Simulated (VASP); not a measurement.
OSZICAR of a VASP run on Sn (diamond):

OSZICAR:
```
       N       E                     dE             d eps       ncg     rms          rms(c)
DAV:   1     0.188764266160E+03    0.18876E+03   -0.13192E+04  1260   0.187E+03
DAV:   2     0.101420184243E+02   -0.17862E+03   -0.17689E+03  1270   0.392E+02
DAV:   3    -0.720112433231E+01   -0.17343E+02   -0.17262E+02  1478   0.137E+02
DAV:   4    -0.771223735345E+01   -0.51111E+00   -0.51007E+00  1418   0.259E+01
DAV:   5    -0.773207898977E+01   -0.19842E-01   -0.19841E-01  1718   0.458E+00    0.290E+00
DAV:   6    -0.770090818727E+01    0.31171E-01   -0.25782E-02  1558   0.231E+00    0.171E+00
DAV:   7    -0.768594856280E+01    0.14960E-01   -0.43391E-02  1348   0.242E+00    0.163E-01
DAV:   8    -0.768758033347E+01   -0.16318E-02   -0.50952E-03  1362   0.934E-01    0.576E-02
DAV:   9    -0.768803246720E+01   -0.45213E-03   -0.69203E-04  1524   0.166E-01    0.163E-02
DAV:  10    -0.768804264217E+01   -0.10175E-04   -0.30129E-05  1498   0.535E-02    0.585E-03
DAV:  11    -0.768804743217E+01   -0.47900E-05   -0.88761E-06  1364   0.169E-02    0.194E-03
DAV:  12    -0.768804765836E+01   -0.22618E-06   -0.16315E-07  1398   0.309E-03    0.582E-04
DAV:  13    -0.768804765594E+01    0.24106E-08   -0.32521E-08  1030   0.112E-03
   1 F= -.76880477E+01 E0= -.76878985E+01  d E =-.768805E+01
```

Task: Which electronic solver shows in the log?

Result: It is blocked Davidson (ALGO = Normal, or the opening steps of other solvers). The INCAR had ALGO = Normal.

Task: Can the final energy be trusted as converged?

Result: Self-consistency was reached. It stopped with EDIFF = 1E-8, NELM = 100, NSW = 30 and EDIFFG = -0.001 after 1 ionic step (PBE GGA, plane waves, VASP's PBE PAW potentials (set 64)).

The compound is Sn in the diamond structure, grey tin, stable below 13 °C. It was relaxed first, which changed the volume by +8 %. The start is the result of an earlier pass.
